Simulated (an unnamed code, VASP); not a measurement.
# MnTeSe (2H MnSeTe monolayer) in two plane-wave programs, part 2 of 2

Aim: how closely do two programs agree when they are given the same cell, functional and k mesh? Of the first pair: The structure shown is the end of the unnamed-code relaxation below.

VASP 6.6.1 and the unnamed code.

So far: Set-up; the unnamed code: relaxation, PBE.

## (3) VASP: single point, PBE, cell relaxed in part, pair 1

Level of this step: VASP Kohn-Sham DFT of a periodic cell, PBE, VASP PAW PBE potentials, recommended, spin-polarised from a ferromagnetic start (one magnetic atom a cell); plane waves and PAW (Mn_pv, Se, Te) (VASP).

The same cell, functional, mesh and smearing now go to VASP, with its own data sets.

Lines of VASP's logs that name or quote its potential files are left out.

Contents of INCAR:

```
SYSTEM = MnTeSe
PREC     = Accurate       ! precision mode
ENCUT    = 520            ! plane-wave cutoff, eV
EDIFF    = 1E-6           ! SCF threshold, eV
ISMEAR   = -1             ! smearing method
SIGMA    = 0.05           ! smearing width, eV
LREAL    = .False.        ! projectors in reciprocal space
LASPH    = .True.         ! aspherical terms in the spheres
NELM     = 150            ! most SCF steps
ALGO     = Normal         ! electronic algorithm
ISIF     = 2              ! what is computed and relaxed
LWAVE    = .False.        ! write WAVECAR
LCHARG   = .True.         ! write CHGCAR
ISPIN    = 2              ! spin polarisation
MAGMOM   = 4 0 0          ! initial moments
LORBIT   = 11             ! projections on sites
LMAXMIX  = 4              ! l up to which the mixer works
GGA      = PE             ! functional
LELF     = .True.         ! ELF
LVHAR    = .True.       
NBANDS   = 24             ! bands
```

Contents of POSCAR:

```
MnTeSe
1.0
    3.5003124178      0.0000000000      0.0000000000
   -1.7501562089      3.0313594750      0.0000000000
    0.0000000000      0.0000000000     16.4700000000
Mn Se Te
1 1 1
Direct
    0.0000000000      0.0000000000      0.5072720541
    0.3333333333      0.6666666667      0.5920029232
    0.3333333333      0.6666666667      0.4007250227
```

Contents of KPOINTS:

```
regular mesh
0
Gamma
  8 8 1
  0 0 0
```

PAW data sets: Mn_pv, Se and Te (PBE family, release 64).

The run is started by

```bash
$ mpirun -np 1 vasp_std > vasp.out
```

Numbers of over 12 decimals in the logs are rounded to 6 here.

The log of the run:

```text
[banner, memory and clock lines left out]
POSCAR found type information on POSCAR MnSeTe
 POSCAR found :  3 types and       3 ions
 LDA part: xc-table for (Slater+PW92), standard interpolation
 POSCAR, INCAR and KPOINTS ok, starting setup
 FFT: planning ... GRIDC
 FFT: planning ... GRID_SOFT
 FFT: planning ... GRID
 WAVECAR not read
 entering main loop
N       E                     dE             d eps       ncg     rms          rms(c)
DAV:   1     0.144375470703E+03    0.14438E+03   -0.11911E+04  1120   0.828E+02
DAV:   2    -0.530031364900E+01   -0.14968E+03   -0.14237E+03  1096   0.202E+02
DAV:   3    -0.173396992718E+02   -0.12039E+02   -0.11905E+02  1232   0.563E+01
DAV:   4    -0.176696761913E+02   -0.32998E+00   -0.32985E+00  1224   0.991E+00
DAV:   5    -0.176765925290E+02   -0.69163E-02   -0.69162E-02  1344   0.133E+00    0.164E+01
DAV:   6    -0.233175165507E+02   -0.56409E+01   -0.82289E+01  1176   0.524E+01    0.347E+01
DAV:   7    -0.156884578316E+02    0.76291E+01   -0.37474E+01  1096   0.458E+01    0.553E+00
DAV:   8    -0.158750544327E+02   -0.18660E+00   -0.12276E+00  1064   0.602E+00    0.322E+00
DAV:   9    -0.157791647000E+02    0.95890E-01   -0.29545E-01  1176   0.337E+00    0.144E+00
DAV:  10    -0.158503696862E+02   -0.71205E-01   -0.42871E-02  1016   0.108E+00    0.888E-01
DAV:  11    -0.160583852010E+02   -0.20802E+00   -0.86747E-02  1080   0.109E+00    0.466E-01
DAV:  12    -0.161788925252E+02   -0.12051E+00   -0.28448E-02  1064   0.591E-01    0.375E-01
DAV:  13    -0.162610160375E+02   -0.82124E-01   -0.18520E-02  1016   0.388E-01    0.280E-01
DAV:  14    -0.163155899289E+02   -0.54574E-01   -0.13640E-02  1064   0.359E-01    0.164E-01
[...]
DAV:  20    -0.163239766961E+02   -0.23417E-03   -0.27475E-05  1016   0.142E-02    0.414E-03
DAV:  21    -0.163240375416E+02   -0.60845E-04   -0.55202E-06  1024   0.811E-03    0.240E-03
DAV:  22    -0.163240667820E+02   -0.29240E-04   -0.16941E-06   944   0.459E-03    0.163E-03
DAV:  23    -0.163240780570E+02   -0.11275E-04   -0.86129E-07   888   0.281E-03    0.742E-04
DAV:  24    -0.163240811217E+02   -0.30647E-05   -0.19703E-07   888   0.152E-03    0.429E-04
DAV:  25    -0.163240848188E+02   -0.36971E-05   -0.16365E-07   872   0.118E-03    0.282E-04
DAV:  26    -0.163240867271E+02   -0.19084E-05   -0.15068E-07   840   0.107E-03    0.249E-04
DAV:  27    -0.163240870643E+02   -0.33717E-06   -0.23833E-08   744   0.569E-04
   1 F= -.16324087E+02 E0= -.16312729E+02  d E =-.227153E-01  mag=     2.2273
```

From OUTCAR (step 3):

```text
 ion  position               nearest neighbor table
   1  0.000  0.000  0.507-   2 2.46   2 2.46   2 2.46   3 2.68   3 2.68   3 2.68
   2  0.333  0.667  0.592-   1 2.46   1 2.46   1 2.46   3 3.15
   3  0.333  0.667  0.401-   1 2.68   1 2.68   1 2.68   2 3.15

The overall configuration has the point symmetry C_3v.

----------------------------------------------------------------------------------------

  volume of cell :     174.7583

  direct lattice vectors                    reciprocal lattice vectors
     3.500312418  0.000000000  0.000000000     0.285688784  0.164942497  0.000000000
    -1.750156209  3.031359475  0.000000000     0.000000000  0.329884993  0.000000000
     0.000000000  0.000000000 16.470000000     0.000000000  0.000000000  0.060716454

 Following reciprocal coordinates:
            Coordinates               Weight
  0.000000  0.000000  0.000000      1.000000
  0.125000 -0.000000  0.000000      6.000000
  0.250000 -0.000000  0.000000      6.000000
  0.375000 -0.000000  0.000000      6.000000
  0.500000 -0.000000  0.000000      3.000000
  0.125000  0.125000  0.000000      6.000000
  0.250000  0.125000  0.000000     12.000000
  0.375000  0.125000  0.000000     12.000000
  0.250000  0.250000  0.000000      6.000000
  0.375000  0.250000  0.000000      6.000000
   k-points           NKPTS =     10   k-points in BZ     NKDIM =     10   number of bands    NBANDS=     24
   number of dos      NEDOS =    301   number of ions     NIONS =      3
[...]
band No.  band energies     occupation
      1     -47.4422      1.00000
      2     -47.1440      1.00000
      3     -47.1376      1.00000
      4     -14.1162      1.00000
      5     -12.3445      1.00000
      6      -5.0346      1.00000
      7      -4.2771      1.00000
      8      -3.1660      1.00000
      9      -2.5746      1.00000
     10      -1.8833      1.00000
     11      -1.5264      1.00000
     12      -0.2978      0.22464
     13       0.7039      0.00000
     14       1.1586      0.00000
     15       1.2095      0.00000
     16       1.9262      0.00000
     17       4.2970      0.00000
     18       5.0511      0.00000
     19       5.5888      0.00000
     20       5.9647      0.00000
     21       6.3065      0.00000
     22       6.9852      0.00000
     23       7.9172      0.00000
     24       9.0761      0.00000

 k-point     4 :       0.3750   -0.0000    0.0000
  band No.  band energies     occupation
      1     -47.4411      1.00000
      2     -47.1500      1.00000
      3     -47.1391      1.00000
      4     -13.6616      1.00000
      5     -11.6619      1.00000
      6      -5.6834      1.00000
      7      -4.6556      1.00000
      8      -4.3714      1.00000
      9      -2.7902      1.00000
     10      -1.8466      1.00000
     11      -1.6531      1.00000
     12      -0.5697      0.98522
     13       0.7853      0.00000
     14       0.8024      0.00000
     15       1.4301      0.00000
     16       1.9746      0.00000
     17       3.8994      0.00000
     18       5.2481      0.00000
     19       5.7038      0.00000
     20       5.9778      0.00000
     21       6.2921      0.00000
     22       7.3177      0.00000
     23       7.8258      0.00000
     24       8.7996      0.00000

 k-point     5 :       0.5000   -0.0000    0.0000
  band No.  band energies     occupation
      1     -47.4407      1.00000
      2     -47.1525      1.00000
      3     -47.1397      1.00000
      4     -13.4496      1.00000
      5     -11.2751      1.00000
      6      -6.3614      1.00000
      7      -5.1796      1.00000
      8      -4.1403      1.00000
      9      -2.8896      1.00000
     10      -1.8198      1.00000
     11      -1.6955      1.00000
     12      -0.5891      0.98992
     13       0.6768      0.00000
     14       0.8118      0.00000
     15       1.6606      0.00000
     16       1.9855      0.00000
     17       3.1942      0.00000
     18       5.2029      0.00000
     19       5.7044      0.00000
     20       6.1941      0.00000
     21       7.2317      0.00000
     22       7.7456      0.00000
     23       7.9937      0.00000
     24       8.8016      0.00000

 k-point     6 :       0.1250    0.1250    0.0000
  band No.  band energies     occupation
      1     -47.4425      1.00000
      2     -47.1420      1.00000
      3     -47.1374      1.00000
      4     -14.2376      1.00000
      5     -12.5062      1.00000
      6      -5.1810      1.00000
      7      -3.8314      1.00000
      8      -2.6722      1.00000
      9      -2.5940      1.00000
     10      -1.9468      1.00000
     11      -1.5207      1.00000
     12      -0.1500      0.01484
     13       0.6782      0.00000
     14       1.1687      0.00000
     15       1.2262      0.00000
     16       1.8271      0.00000
     17       4.1194      0.00000
     18       4.8622      0.00000
     19       5.7630      0.00000
     20       6.5593      0.00000
     21       6.8523      0.00000
     22       7.7548      0.00000
     23       7.8758      0.00000
     24       8.0612      0.00000

------------------------ aborting loop because EDIFF is reached ----------------------------------------

  FORCE on cell =-STRESS in cart. coord.  units (eV):
  Direction    XX          YY          ZZ          XY          YZ          ZX
  --------------------------------------------------------------------------------------
  augment    68.01314    68.01317    66.07359     0.00003     0.00000    -0.00000
  -------------------------------------------------------------------------------------
  Total       -0.0028853     -0.0028853      0.0285430      0.0000000      0.0000000      0.0000000
  in kB       -0.0264527     -0.0264527      0.2616811      0.0000000      0.0000000      0.0000000
  external PRESSURE =       0.0695919 kB  Pullay stress =       0.0000000 kB

 VOLUME and BASIS-vectors are now :
 -----------------------------------------------------------------------------
  energy-cutoff  :      520.00
  volume of cell :      174.76
      direct lattice vectors                 reciprocal lattice vectors
     3.500312418  0.000000000  0.000000000     0.285688784  0.164942497  0.000000000
    -1.750156209  3.031359475  0.000000000     0.000000000  0.329884993  0.000000000
     0.000000000  0.000000000 16.470000000     0.000000000  0.000000000  0.060716454

 POSITION                                       TOTAL-FORCE (eV/Angst)
 -----------------------------------------------------------------------------------
      0.00000      0.00000      8.35477        -0.000000      0.000000     -0.009374
     -0.00000      2.02091      9.75029         0.000000      0.000000      0.017146
     -0.00000      2.02091      6.59994         0.000000      0.000000     -0.007773
 -----------------------------------------------------------------------------------
    total drift:                                0.000000      0.000001     -0.001019

  FREE ENERGIE OF THE ION-ELECTRON SYSTEM (eV)
  ---------------------------------------------------
  free  energy   TOTEN  =       -16.3240870643 eV

  energy  without entropy=      -16.3013717182  energy(sigma->0) =      -16.31272939

 total charge
# of ion       s       p       d       tot
------------------------------------------
    1        0.285   6.269   5.097  11.651
    2        1.476   2.286   0.048   3.810
    3        1.398   1.919   0.051   3.369
--------------------------------------------------
tot          3.159  10.474   5.196  18.829

 magnetization (x)
# of ion       s       p       d       tot
------------------------------------------
    1        0.029   0.025   2.467   2.521
    2       -0.002  -0.149   0.004  -0.147
    3        0.000  -0.137  -0.001  -0.138
--------------------------------------------------
tot          0.027  -0.261   2.470   2.236

[... 4 further parts left out ...]
```

## (4) Comparison

Known differences besides the potentials themselves: the data sets hold 47 valence electrons in the unnamed code (on its PAW soft_1 files) and 25 in VASP; the cutoff is 420 eV in the unnamed code and 520 eV in VASP; the unnamed code's pressure holds a Pulay correction, VASP's none; site moments are counted in spheres of each program's own size. Total energies have different zeros and are not compared.

The two programs side by side:

| quantity | unnamed code | VASP | difference |
| --- | --- | --- | --- |
| pressure (GPa) | 0.00 | 0.01 | -0.01 |
| total moment (μB) | 2.22 | 2.23 | 0.00 |
| moment on Mn1 (μB) | 2.44 | 2.52 | -0.08 |
| moment on Se2 (μB) | -0.13 | -0.15 | +0.02 |
| moment on Te3 (μB) | -0.12 | -0.14 | +0.02 |

The largest component of a force difference here is 13 meV/Å. Where the cell holds vacuum, a pressure given here is an average over it and none of the material.

## (5) the unnamed code: relaxation, PBE

The two programs are compared at the cell with which this relaxation starts, whose forces are those of its first step.

The structure compared here is the start of the unnamed-code relaxation; VASP solves that cell, so the two are compared at the walk's first step.

This is the run of step 2 again, met here at its other cell.

## (6) VASP: single point, PBE, start cell, pair 2

The same cell, functional, mesh and smearing now go to VASP, with its own data sets.

Contents of INCAR:

```
SYSTEM = MnTeSe
  PREC = Accurate
  ENCUT = 520
  EDIFF = 1E-7
  ISMEAR = -1
  SIGMA = 0.05
  LREAL = .False.
  LASPH = .True.
  NELM = 150
  ALGO = Normal
  ISIF = 2
  LWAVE = .False.
  LCHARG = .True.
  ISPIN = 2
  MAGMOM = 4 0 0
  LORBIT = 11
  LMAXMIX = 4
  GGA = PE
  LELF = .True.
  LVHAR = .True.
  NBANDS = 24
```

Contents of POSCAR:

```
MnTeSe
1.0
    3.5635609301      0.0000000000      0.0000000000
   -1.7817804650      3.0861342934      0.0000000000
    0.0000000000      0.0000000000     16.4700000000
Mn Se Te
1 1 1
Direct
    0.0000000000      0.0000000000      0.5069961883
    0.3333333333      0.6666666667      0.5920340468
    0.3333333333      0.6666666667      0.4009697649
```

KPOINTS is that of step 3.

The run is started by

```bash
$ mpirun -np 1 vasp_std > vasp.out
```

The log of the run:

```text
[... set-up lines as in an earlier step ...]
 entering main loop
N       E                     dE             d eps       ncg     rms          rms(c)
DAV:   1     0.140141848289E+03    0.14014E+03   -0.11754E+04  1128   0.820E+02
DAV:   2    -0.554569727941E+01   -0.14569E+03   -0.13849E+03  1112   0.197E+02
DAV:   3    -0.174724815518E+02   -0.11927E+02   -0.11793E+02  1224   0.554E+01
DAV:   4    -0.178080421319E+02   -0.33556E+00   -0.33545E+00  1264   0.988E+00
[...]
DAV:  25    -0.163171001867E+02   -0.16607E-04   -0.27972E-07   968   0.171E-03    0.313E-04
DAV:  26    -0.163171058655E+02   -0.56789E-05   -0.13270E-07   864   0.935E-04    0.208E-04
DAV:  27    -0.163171058535E+02    0.12035E-07   -0.75154E-09   864   0.389E-04
   1 F= -.16317106E+02 E0= -.16304146E+02  d E =-.259205E-01  mag=     2.7226
```

OUTCAR, selected parts (step 6):

```text
 POSITION                                       TOTAL-FORCE (eV/Angst)
 -----------------------------------------------------------------------------------
      0.00000      0.00000      8.35023        -0.000000      0.000000      0.074837
     -0.00000      2.05742      9.75080         0.000000      0.000000      0.016468
     -0.00000      2.05742      6.60397         0.000000     -0.000000     -0.091305
 -----------------------------------------------------------------------------------
    total drift:                               -0.000000      0.000000     -0.003006

  FREE ENERGIE OF THE ION-ELECTRON SYSTEM (eV)
  ---------------------------------------------------
  free  energy   TOTEN  =       -16.3171058535 eV

  energy  without entropy=      -16.2911853968  energy(sigma->0) =      -16.30414563

 magnetization (x)
# of ion       s       p       d       tot
------------------------------------------
    1        0.034   0.034   2.901   2.969
    2        0.000  -0.140   0.006  -0.134
    3        0.001  -0.161   0.001  -0.159
--------------------------------------------------
tot          0.034  -0.267   2.908   2.675
```

## (7) Side by side

What differs besides the data sets and the points named for the pairs above, as far as they apply: the data sets hold 47 valence electrons in the unnamed code (on its PAW soft_1 files) and 25 in VASP. Total energies have different zeros and are not compared.

Forces (eV/Å; atoms numbered as in POSCAR):

| atom | unnamed code x, y, z | VASP x, y, z |
| --- | --- | --- |
| Mn1 | 0.000, 0.000, 0.078 | 0.000, 0.000, 0.075 |
| Se2 | 0.000, 0.000, 0.003 | 0.000, 0.000, 0.016 |
| Te3 | 0.000, 0.000, -0.081 | 0.000, 0.000, -0.091 |

The forces differ by 5.7 meV/Å r.m.s., which is 14.4 % of the r.m.s. force of 0.040 eV/Å (both taken over all components). Moments aren't recorded for both runs of this pair, so they may hold unlike magnetic states. Where the cell holds vacuum, a pressure given here is an average over it and none of the material.

## (8) Summary of results

| Quantity | Value |
| --- | --- |
| difference in total moment (single point, PBE, cell relaxed in part, pair 1) | -0.0037 μB |
| r.m.s. force difference (single point, PBE, start cell, pair 2) | 5.7 meV/Å |

What this shows: The r.m.s. force difference is 5.7 meV/Å (single point, PBE, start cell, pair 2), within the 12 meV/Å picked in this series as the mark of a large difference. The data sets hold unlike numbers of valence electrons (47 in the unnamed code and 25 in VASP), so part of the differences may come from the potentials. How closely two codes agree says nothing of how well the functional describes the real material.

[Lines on the potential files, build, host, timing and source positions are cut from VASP's logs without a mark.]

[Logs are printed without paths, hosts, clocks, repeated set-up lines and the standing remarks that a program may print on its own settings, such as how far it seeks lower states.]

[Hosts, paths, dates, database ids (printed as entryN), source tags and the programs' standing remarks are cut or masked in the printed files.]

[VASP runs that did not converge can be left out without a line of their own.]
